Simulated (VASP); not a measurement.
OSZICAR of a VASP run on AlSb (zinc blende):

OSZICAR:
```
       N       E                     dE             d eps       ncg     rms          rms(c)
DAV:   1     0.152194030335E+02    0.15219E+02   -0.25942E+03  1520   0.666E+02
DAV:   2    -0.838713641434E+01   -0.23607E+02   -0.23033E+02  1960   0.855E+01
DAV:   3    -0.890295381471E+01   -0.51582E+00   -0.51580E+00  1944   0.163E+01
DAV:   4    -0.890666982528E+01   -0.37160E-02   -0.37160E-02  2392   0.168E+00
DAV:   5    -0.890668076274E+01   -0.10937E-04   -0.10937E-04  1912   0.741E-02    0.334E+00
DAV:   6    -0.881258099134E+01    0.94100E-01   -0.11520E-01  1696   0.155E+00    0.204E+00
DAV:   7    -0.877909345575E+01    0.33488E-01   -0.10409E-01  1928   0.161E+00    0.462E-01
DAV:   8    -0.877886126724E+01    0.23219E-03   -0.67061E-03  1576   0.483E-01    0.103E-01
DAV:   9    -0.877897759978E+01   -0.11633E-03   -0.35036E-04  2184   0.133E-01    0.196E-02
DAV:  10    -0.877899214439E+01   -0.14545E-04   -0.12588E-05  2136   0.226E-02    0.112E-02
DAV:  11    -0.877900271560E+01   -0.10571E-04   -0.13164E-05  1800   0.253E-02    0.451E-03
DAV:  12    -0.877900274128E+01   -0.25684E-07   -0.38891E-07  2160   0.385E-03
   1 F= -.87790027E+01 E0= -.87790027E+01  d E =-.395701E-13
```

Q: Which electronic solver shows in the log?

A: It is blocked Davidson (ALGO = Normal, or the opening steps of other solvers). The INCAR had ALGO = Normal.

Q: Can the final energy be trusted as converged?

A: The calculation finished and met its thresholds. It stopped with EDIFF = 1E-7, NELM = 100 (PBEsol GGA, plane waves, VASP's PBE PAW potentials (set 64)).

The compound is AlSb in the zinc blende structure. This cell was strained or had an atom moved on purpose.
